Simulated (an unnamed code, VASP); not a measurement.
# TiSe2 in two plane-wave programs

Aim: how closely do two programs agree when they are given the same cell, functional and k mesh? The cell is taken from a series of runs on this material, whose earlier steps may have relaxed, scaled, displaced or heated it; both programs get it as it stands.

Program: the unnamed code. Level of theory: plane waves, with VASP 6.6.1 beside it; PBEsol. Results are calculated unless marked as measured.

## (1) Starting point

The cell holds 3 atoms: 1 Ti and 2 Se. Cell: a = 3.397 Å, b = 3.397 Å, c = 29.927 Å, α = 90.0°, β = 90.0°, γ = 120.0°. Vacuum lies along c.

Structure file:

```xyz
3
Lattice="3.3967 0.0000 0.0000 -1.6983 2.9416 0.0000 0.0000 0.0000 29.9272" Properties=species:S:1:pos:R:3
Ti    0.0000    0.0000   10.0000
Se    0.0000    1.9611   11.5818
Se    1.6983    0.9805    8.4182
```

## (2) VASP: zone-centre phonons, PBEsol

Second derivatives magnify differences that forces hide, and they need a tight electronic threshold.

Lines of VASP's logs that name or quote its potential files are left out.

INCAR reads:

```
SYSTEM = TiSe2
PREC = Accurate
ENCUT = 500
EDIFF = 1E-08
NELM = 120
ISMEAR = 1
SIGMA = 0.2
LREAL = .FALSE.
ALGO = Normal
GGA = PS
NBANDS = 18
LASPH = .TRUE.
LORBIT = 11
LWAVE = .FALSE.
LCHARG = .FALSE.
ISIF = 2
IBRION = 8
GGA_COMPAT = .FALSE.
NELMDL = -8
KPAR = 2
```

POSCAR reads:

```
TiSe2
1.0
    3.3966997117      0.0000000000      0.0000000000
   -1.6983498558      2.9416282393      0.0000000000
    0.0000000000      0.0000000000     29.9272000000
Ti Se
1 2
Direct
    0.0000000000      0.0000000000      0.3341441899
    0.3333333333      0.6666666667      0.3869999332
    0.6666666667      0.3333333333      0.2812884466
```

KPOINTS reads:

```
Automatic mesh
0
Gamma
15 15 1
0 0 0
```

PAW data sets: Ti_sv and Se (PBE family, release 64).

The run is started by

```
mpirun -np 2 vasp_std
```

Numbers of over 12 decimals in the logs are rounded to 6 here.

The program printed:

```text
[banner, memory and clock lines left out]
running    2 mpi-ranks, on    1 nodes
 distrk:  each k-point on    1 cores,    2 groups
 distr:  one band on    1 cores,    1 groups

 POSCAR found type information on POSCAR TiSe
 POSCAR found :  2 types and       3 ions
|                                                                             |
|               ----> ADVICE to this user running VASP <----                  |
|                                                                             |
|     You enforced a specific xc type in the INCAR file but a different       |
|     [... a line on the potential file left out ...]
|     I HOPE YOU KNOW WHAT YOU ARE DOING!                                     |
|                                                                             |

 LDA part: xc-table for (Slater+PW92), standard interpolation
 POSCAR, INCAR and KPOINTS ok, starting setup
 FFT: planning ... GRIDC
 FFT: planning ... GRID_SOFT
 FFT: planning ... GRID
 WAVECAR not read
 entering main loop
       N       E                     dE             d eps       ncg     rms          rms(c)
DAV:   1     0.169731463967E+03    0.16973E+03   -0.10398E+04  1188   0.973E+02
DAV:   2     0.236067155337E+01   -0.16737E+03   -0.16320E+03  1284   0.239E+02
DAV:   3    -0.210006732028E+02   -0.23361E+02   -0.23264E+02  1694   0.829E+01
DAV:   4    -0.220708422263E+02   -0.10702E+01   -0.10670E+01  1328   0.172E+01
DAV:   5    -0.221569833306E+02   -0.86141E-01   -0.86108E-01  1528   0.366E+00
DAV:   6    -0.221579062457E+02   -0.92292E-03   -0.92287E-03  1380   0.464E-01
DAV:   7    -0.221579322765E+02   -0.26031E-04   -0.26030E-04  1510   0.695E-02
DAV:   8    -0.221579324930E+02   -0.21649E-06   -0.21609E-06  1392   0.739E-03    0.129E+01
DAV:   9    -0.207701961766E+02    0.13877E+01   -0.30126E+01  1114   0.431E+01    0.100E+01
DAV:  10    -0.198359809313E+02    0.93422E+00   -0.22881E+01  1266   0.343E+01    0.562E+00
DAV:  11    -0.193698211827E+02    0.46616E+00   -0.32180E+00  1092   0.147E+01    0.128E+00
DAV:  12    -0.193586794547E+02    0.11142E-01   -0.11458E-01  1110   0.270E+00    0.712E-01
DAV:  13    -0.193530442452E+02    0.56352E-02   -0.19593E-02  1268   0.105E+00    0.284E-01
DAV:  14    -0.193516278546E+02    0.14164E-02   -0.26460E-03  1312   0.410E-01    0.845E-02
[...]
DAV:  24    -0.193525563776E+02   -0.13010E-04   -0.65196E-07  1148   0.337E-03    0.605E-04
DAV:  25    -0.193525615708E+02   -0.51932E-05   -0.21263E-07  1270   0.200E-03    0.379E-04
DAV:  26    -0.193525631515E+02   -0.15807E-05   -0.52112E-08  1134   0.153E-03    0.332E-04
DAV:  27    -0.193525642963E+02   -0.11447E-05   -0.27519E-08   980   0.115E-03    0.133E-04
DAV:  28    -0.193525644446E+02   -0.14832E-06   -0.86850E-11   880   0.202E-04    0.985E-05
DAV:  29    -0.193525645657E+02   -0.12113E-06   -0.54253E-10   738   0.234E-04    0.232E-05
DAV:  30    -0.193525645763E+02   -0.10627E-07    0.84254E-10   726   0.688E-05    0.228E-05
DAV:  31    -0.193525645818E+02   -0.54765E-08    0.86120E-10   612   0.541E-05
   1 F= -.19352565E+02 E0= -.19353144E+02  d E =0.173803E-02
 Linear response reoptimize wavefunctions to high precision
DAV:   1    -0.193525645839E+02   -0.20691E-08    0.91519E-10   726   0.268E-05
DAV:   2    -0.193525645839E+02   -0.14552E-10    0.93284E-10   648   0.958E-06
 Linear response DOF=           4
 Linear response progress:
  Degree of freedom:   1/  4
       N       E                     dE             d eps       ncg     rms          rms(c)
RMM:   1    -0.714801703588E+00   -0.71480E+00    0.12403E+01  2324   0.132E+02
RMM:   2    -0.683443224064E+00    0.31358E-01   -0.32880E-01  3973   0.466E+00    0.228E-01
RMM:   3    -0.680923837280E+00    0.25194E-02   -0.24023E-02  4547   0.104E+00    0.115E-01
RMM:   4    -0.680959207156E+00   -0.35370E-04   -0.15231E-02  5443   0.503E-01    0.322E-02
RMM:   5    -0.682223974689E+00   -0.12648E-02   -0.12513E-03  5695   0.186E-01    0.160E-02
RMM:   6    -0.682854363741E+00   -0.63039E-03   -0.39903E-04  5566   0.880E-02    0.104E-02
RMM:   7    -0.682936208352E+00   -0.81845E-04   -0.77452E-05  5577   0.430E-02    0.178E-03
RMM:   8    -0.682941510138E+00   -0.53018E-05   -0.33859E-05  6038   0.221E-02    0.905E-04
RMM:   9    -0.682956424893E+00   -0.14915E-04   -0.17235E-05  6096   0.122E-02    0.448E-04
RMM:  10    -0.682968090381E+00   -0.11665E-04   -0.11886E-05  6175   0.754E-03    0.160E-04
RMM:  11    -0.682971460994E+00   -0.33706E-05   -0.89080E-06  6137   0.500E-03    0.658E-05
RMM:  12    -0.682972926975E+00   -0.14660E-05   -0.78096E-06  6200   0.359E-03    0.414E-05
RMM:  13    -0.682973446702E+00   -0.51973E-06   -0.67551E-06  6228   0.277E-03    0.319E-05
RMM:  14    -0.682974424406E+00   -0.97770E-06   -0.62459E-06  6103   0.221E-03    0.209E-05
RMM:  15    -0.682973970382E+00    0.45402E-06   -0.50348E-06  6198   0.185E-03    0.388E-05
RMM:  16    -0.682973312602E+00    0.65778E-06   -0.45856E-06  5511   0.165E-03    0.102E-04
RMM:  17    -0.682974503914E+00   -0.11913E-05   -0.42270E-06  5084   0.151E-03    0.329E-05
RMM:  18    -0.682974452424E+00    0.51489E-07   -0.36327E-06  5987   0.131E-03    0.324E-05
RMM:  19    -0.682974421947E+00    0.30477E-07   -0.32858E-06  6004   0.119E-03    0.464E-05
RMM:  20    -0.682974597383E+00   -0.17544E-06   -0.31096E-06  5930   0.109E-03    0.465E-05
RMM:  21    -0.682974769291E+00   -0.17191E-06   -0.29634E-06  5594   0.101E-03    0.448E-05
RMM:  22    -0.682974817833E+00   -0.48542E-07   -0.28033E-06  5914   0.941E-04    0.460E-05
 first order change of Fermi-energy  -0.13124E-02
 force on displaced ion       1 direction 1 :  -4.100   0.000   0.000
 Linear response progress:
  Degree of freedom:   2/  4
       N       E                     dE             d eps       ncg     rms          rms(c)
RMM:   1    -0.798635198343E+00   -0.79864E+00    0.21053E+01   976   0.137E+02
RMM:   2    -0.767495341133E+00    0.31140E-01   -0.27360E-01  1591   0.401E+00    0.251E-01
RMM:   3    -0.764147149822E+00    0.33482E-02   -0.28729E-02  1841   0.100E+00    0.128E-01
RMM:   4    -0.764087454575E+00    0.59695E-04   -0.18022E-02  2087   0.471E-01    0.458E-02
RMM:   5    -0.765168412978E+00   -0.10810E-02   -0.14008E-03  2285   0.172E-01    0.279E-02
RMM:   6    -0.765991594747E+00   -0.82318E-03   -0.44129E-04  2083   0.888E-02    0.720E-03
RMM:   7    -0.766155924578E+00   -0.16433E-03   -0.13359E-04  2249   0.450E-02    0.322E-03
RMM:   8    -0.766128186320E+00    0.27738E-04   -0.71605E-05  2298   0.265E-02    0.227E-03
RMM:   9    -0.766126747276E+00    0.14390E-05   -0.41531E-05  2293   0.171E-02    0.111E-03
RMM:  10    -0.766174668513E+00   -0.47921E-04   -0.17659E-05  2239   0.121E-02    0.436E-04
RMM:  11    -0.766179774048E+00   -0.51055E-05   -0.13230E-05  2308   0.884E-03    0.387E-04
RMM:  12    -0.766176124709E+00    0.36493E-05   -0.70568E-06  2285   0.684E-03    0.246E-04
RMM:  13    -0.766167099101E+00    0.90256E-05   -0.50233E-06  2339   0.556E-03    0.142E-04
RMM:  14    -0.766168568250E+00   -0.14691E-05    0.24156E-06  2371   0.447E-03    0.971E-05
[...]
RMM:  32    -0.766171408678E+00   -0.18688E-07    0.63493E-06  2354   0.710E-04    0.526E-05
RMM:  33    -0.766171427476E+00   -0.18798E-07    0.60593E-06  2207   0.668E-04    0.616E-05
RMM:  34    -0.766171441999E+00   -0.14523E-07    0.61948E-06  1974   0.629E-04    0.686E-05
RMM:  35    -0.766171456230E+00   -0.14230E-07    0.59477E-06  1825   0.595E-04    0.755E-05
RMM:  36    -0.766171467564E+00   -0.11334E-07    0.61648E-06  1803   0.563E-04    0.818E-05
RMM:  37    -0.766171480352E+00   -0.12788E-07    0.57241E-06  1828   0.533E-04    0.875E-05
RMM:  38    -0.766171489581E+00   -0.92289E-08    0.59633E-06  1834   0.506E-04    0.929E-05
RMM:  39    -0.766171497555E+00   -0.79739E-08    0.53527E-06  1958   0.481E-04    0.978E-05
 first order change of Fermi-energy   0.45933E-03
 force on displaced ion       1 direction 3 :   0.000  -0.000 -14.027
 Linear response progress:
  Degree of freedom:   3/  4
       N       E                     dE             d eps       ncg     rms          rms(c)
RMM:   1    -0.785899031010E-01   -0.78590E-01   -0.12035E-02  9964   0.149E+00
RMM:   2    -0.735120556000E-01    0.50778E-02   -0.50268E-03  7900   0.394E-01    0.748E-02
RMM:   3    -0.738328148447E-01   -0.32076E-03   -0.13292E-03  9399   0.145E-01    0.435E-02
RMM:   4    -0.742312919489E-01   -0.39848E-03   -0.32624E-04  9448   0.814E-02    0.820E-03
RMM:   5    -0.742240121605E-01    0.72798E-05   -0.96981E-05 10263   0.362E-02    0.502E-03
RMM:   6    -0.742240225622E-01   -0.10402E-07   -0.20463E-05 10077   0.162E-02    0.229E-03
RMM:   7    -0.742284083823E-01   -0.43858E-05   -0.31529E-06 10026   0.849E-03    0.203E-03
RMM:   8    -0.742308622437E-01   -0.24539E-05   -0.27785E-06  9913   0.476E-03    0.893E-04
RMM:   9    -0.742330789735E-01   -0.22167E-05    0.15262E-06 10701   0.257E-03    0.220E-04
RMM:  10    -0.742331236896E-01   -0.44716E-07    0.49955E-07 10830   0.127E-03    0.144E-04
RMM:  11    -0.742335148849E-01   -0.39120E-06    0.13859E-07 10901   0.701E-04    0.367E-05
RMM:  12    -0.742335208254E-01   -0.59405E-08    0.12718E-07 10951   0.391E-04    0.186E-05
RMM:  13    -0.742334760667E-01    0.44759E-07    0.29504E-08 10972   0.229E-04    0.107E-05
RMM:  14    -0.742335066883E-01   -0.30622E-07   -0.21396E-09 10882   0.143E-04    0.810E-06
RMM:  15    -0.742335125736E-01   -0.58853E-08   -0.36019E-08 11108   0.948E-05    0.323E-06
 first order change of Fermi-energy   0.39330E-03
 force on displaced ion       2 direction 1 :  -3.743  -0.001   0.002
 Linear response progress:
  Degree of freedom:   4/  4
       N       E                     dE             d eps       ncg     rms          rms(c)
RMM:   1    -0.133465859811E+00   -0.13347E+00    0.58640E-04  2360   0.168E+00
RMM:   2    -0.126611367177E+00    0.68545E-02   -0.51826E-03  1947   0.405E-01    0.135E-01
RMM:   3    -0.126823580731E+00   -0.21221E-03   -0.11198E-03  1956   0.210E-01    0.121E-01
RMM:   4    -0.126861664158E+00   -0.38083E-04   -0.53678E-04  2026   0.160E-01    0.620E-02
RMM:   5    -0.127007364967E+00   -0.14570E-03   -0.20076E-04  2304   0.722E-02    0.168E-02
RMM:   6    -0.126982084321E+00    0.25281E-04   -0.55149E-05  2335   0.388E-02    0.801E-03
RMM:   7    -0.126978033442E+00    0.40509E-05   -0.13734E-05  2462   0.182E-02    0.510E-03
RMM:   8    -0.126976886903E+00    0.11465E-05   -0.86770E-06  2447   0.956E-03    0.238E-03
RMM:   9    -0.126981193071E+00   -0.43062E-05   -0.74465E-06  2440   0.492E-03    0.103E-03
RMM:  10    -0.126981758790E+00   -0.56572E-06    0.72872E-06  2375   0.327E-03    0.608E-04
RMM:  11    -0.126980802860E+00    0.95593E-06    0.45314E-07  2386   0.170E-03    0.925E-05
RMM:  12    -0.126980925641E+00   -0.12278E-06   -0.13716E-06  2451   0.874E-04    0.786E-05
RMM:  13    -0.126980841341E+00    0.84300E-07    0.23866E-07  2425   0.542E-04    0.103E-04
RMM:  14    -0.126980916563E+00   -0.75223E-07   -0.34231E-07  2375   0.348E-04    0.405E-05
RMM:  15    -0.126980927153E+00   -0.10589E-07    0.85044E-08  2212   0.255E-04    0.396E-05
RMM:  16    -0.126980989785E+00   -0.62633E-07    0.11008E-07  2447   0.164E-04    0.152E-05
RMM:  17    -0.126981006184E+00   -0.16399E-07   -0.12136E-07  2520   0.103E-04    0.848E-06
RMM:  18    -0.126981040054E+00   -0.33869E-07   -0.54530E-09  2385   0.855E-05    0.499E-06
RMM:  19    -0.126981045120E+00   -0.50663E-08    0.13322E-07  2426   0.686E-05    0.841E-06
RMM:  20    -0.126981058736E+00   -0.13616E-07   -0.22660E-07  2438   0.580E-05    0.475E-06
RMM:  21    -0.126981060691E+00   -0.19555E-08    0.15603E-09  2474   0.497E-05    0.339E-06
 first order change of Fermi-energy   0.17136E+00
 force on displaced ion       2 direction 3 :   0.000   0.000  -9.213
 Linear response finished
```

OUTCAR, selected parts (step 2):

```text
ion  position               nearest neighbor table
   1  0.000  0.000  0.334-   2 2.52   3 2.52   2 2.52   3 2.52   3 2.52   2 2.52
   2  0.333  0.667  0.387-   1 2.52   1 2.52   1 2.52
   3  0.667  0.333  0.281-   1 2.52   1 2.52   1 2.52

  LATTYP: Found a hexagonal cell.
 ALAT       =     3.3966997117
 C/A-ratio  =     8.8106699267

 Subroutine GETGRP returns: Found 12 space group operations
 (whereof  6 operations were pure point group operations)

The static configuration has the point symmetry C_3v.
 The point group associated with its full space group is D_3d.

 Found     27 irreducible k-points:

   k-points           NKPTS =     27   k-points in BZ     NKDIM =     27   number of bands    NBANDS=     18

   dimension x,y,z NGX =    28 NGY =   28 NGZ =  224
   dimension x,y,z NGXF=    56 NGYF=   56 NGZF=  448

   ENCUT  =  500.0 eV  36.75 Ry    6.06 a.u.   6.19  6.19 54.56*2*pi/ulx,y,z

   NELECT =      24.0000    total number of electrons

 k-points in reciprocal lattice and weights: Automatic mesh
   0.00000000  0.00000000  0.00000000       0.004
   0.06666667  0.00000000  0.00000000       0.027
   0.13333333  0.00000000  0.00000000       0.027
   0.20000000  0.00000000  0.00000000       0.027
   0.26666667  0.00000000  0.00000000       0.027
   0.33333333  0.00000000  0.00000000       0.027
   0.40000000 -0.00000000  0.00000000       0.027
   0.46666667 -0.00000000  0.00000000       0.027
   0.06666667  0.06666667  0.00000000       0.027
[...]
0.33333333  0.26666667  0.00000000       0.053
   0.33333333  0.33333333  0.00000000       0.009

 average (electrostatic) potential at core
       1 -84.2518       2 -60.9126       3 -60.9126

  Total        1.1099536      1.1099536      0.0843011      0.0000000     -0.0000000     -0.0000000
  in kB        5.9470884      5.9470884      0.4516822      0.0000000     -0.0000000     -0.0000000
  external PRESSURE =       4.1152863 kB  Pullay stress =       0.0000000 kB

  energy-cutoff  :      500.00
  volume of cell :      299.03
      direct lattice vectors                 reciprocal lattice vectors
     3.396699712  0.000000000  0.000000000     0.294403417  0.169973892  0.000000000
    -1.698349856  2.941628239  0.000000000     0.000000000  0.339947784  0.000000000
     0.000000000  0.000000000 29.927200000     0.000000000  0.000000000  0.033414419

 POSITION                                       TOTAL-FORCE (eV/Angst)
 -----------------------------------------------------------------------------------
      0.00000      0.00000     10.00000        -0.000000      0.000000     -0.000000
     -0.00000      1.96109     11.58182        -0.000000      0.000000      0.030503
      1.69835      0.98054      8.41818         0.000000      0.000000     -0.030503
 -----------------------------------------------------------------------------------
    total drift:                               -0.000000     -0.000000      0.000061

 Eigenvectors and eigenvalues of the dynamical matrix
 ----------------------------------------------------

   1 f  =    9.660638 THz    60.699578 2PiTHz  322.244193 cm-1    39.953170 meV
             X         Y         Z           dx          dy          dz
      0.000000  0.000000 10.000000     0.000000   -0.000000    0.875905
     -0.000000  1.961085 11.581824     0.000000   -0.000000   -0.341167
      1.698350  0.980543  8.418176    -0.000000    0.000000   -0.341167

   2 f  =    5.942147 THz    37.335611 2PiTHz  198.208688 cm-1    24.574734 meV
             X         Y         Z           dx          dy          dz
      0.000000  0.000000 10.000000     0.000000   -0.000000    0.000000
     -0.000000  1.961085 11.581824     0.000000   -0.000000   -0.707107
      1.698350  0.980543  8.418176    -0.000000    0.000000    0.707107

   3 f  =    5.220436 THz    32.800969 2PiTHz  174.135012 cm-1    21.589980 meV
             X         Y         Z           dx          dy          dz
      0.000000  0.000000 10.000000     0.823371    0.300105   -0.000000
     -0.000000  1.961085 11.581824    -0.319993   -0.116632   -0.000000
      1.698350  0.980543  8.418176    -0.319993   -0.116632   -0.000000

   4 f  =    5.220436 THz    32.800969 2PiTHz  174.135012 cm-1    21.589980 meV
             X         Y         Z           dx          dy          dz
      0.000000  0.000000 10.000000    -0.300105    0.823371   -0.000000
     -0.000000  1.961085 11.581824     0.116632   -0.319993   -0.000000
      1.698350  0.980543  8.418176     0.116632   -0.319993    0.000000

   5 f  =    4.104757 THz    25.790951 2PiTHz  136.919969 cm-1    16.975905 meV
             X         Y         Z           dx          dy          dz
      0.000000  0.000000 10.000000     0.000000   -0.000000    0.000000
     -0.000000  1.961085 11.581824    -0.664354   -0.242145    0.000000
      1.698350  0.980543  8.418176     0.664354    0.242145    0.000000

   6 f  =    4.104757 THz    25.790951 2PiTHz  136.919969 cm-1    16.975905 meV
             X         Y         Z           dx          dy          dz
      0.000000  0.000000 10.000000    -0.000000    0.000000    0.000000
     -0.000000  1.961085 11.581824     0.242145   -0.664354    0.000000
      1.698350  0.980543  8.418176    -0.242145    0.664354   -0.000000

   7 f/i=    0.001570 THz     0.009866 2PiTHz    0.052379 cm-1     0.006494 meV
             X         Y         Z           dx          dy          dz
      0.000000  0.000000 10.000000    -0.000000   -0.000000   -0.482484
     -0.000000  1.961085 11.581824    -0.000000   -0.000000   -0.619358
      1.698350  0.980543  8.418176    -0.000000   -0.000000   -0.619358

   8 f/i=    0.004052 THz     0.025459 2PiTHz    0.135156 cm-1     0.016757 meV
             X         Y         Z           dx          dy          dz
      0.000000  0.000000 10.000000    -0.201838    0.437332   -0.000000
     -0.000000  1.961085 11.581824    -0.259673    0.562647   -0.000000
      1.698350  0.980543  8.418176    -0.259673    0.562647   -0.000000

   9 f/i=    0.004052 THz     0.025459 2PiTHz    0.135156 cm-1     0.016757 meV
             X         Y         Z           dx          dy          dz
      0.000000  0.000000 10.000000    -0.437332   -0.201838    0.000000
     -0.000000  1.961085 11.581824    -0.562647   -0.259673    0.000000
      1.698350  0.980543  8.418176    -0.562647   -0.259673    0.000000

 ELASTIC MODULI CONTR FROM IONIC RELAXATION (kBar)
 Direction    XX          YY          ZZ          XY          YZ          ZX
 --------------------------------------------------------------------------------
 XX         -85.6100    -57.7764   -147.6144     -0.0000     45.6405      0.0000
 YY         -57.7764    -85.6100   -147.6144     -0.0000    -45.6405     -0.0000
 ZZ        -147.6144   -147.6144   -303.9340     -0.0000      0.0000      0.0000
 XY          -0.0000     -0.0000     -0.0000    -13.9168     -0.0000     41.6865
 YZ          45.6405    -45.6405      0.0000     -0.0000   -149.6790     -0.0000
 ZX           0.0000     -0.0000      0.0000     41.6865     -0.0000   -124.8677
 --------------------------------------------------------------------------------
```

This run has no spin polarisation, so a moment on Ti, if there is one, isn't seen.

(Part 1 of 2 ends here.)

[Lines on the potential files, build, host, timing and source positions are cut from VASP's logs without a mark.]

[Logs are printed without paths, hosts, clocks, repeated set-up lines and the standing remarks that a program may print on its own settings, such as how far it seeks lower states.]

[Hosts, paths, dates, database ids (printed as entryN), source tags and the programs' standing remarks are cut or masked in the printed files.]

[VASP runs that did not converge can be left out without a line of their own.]
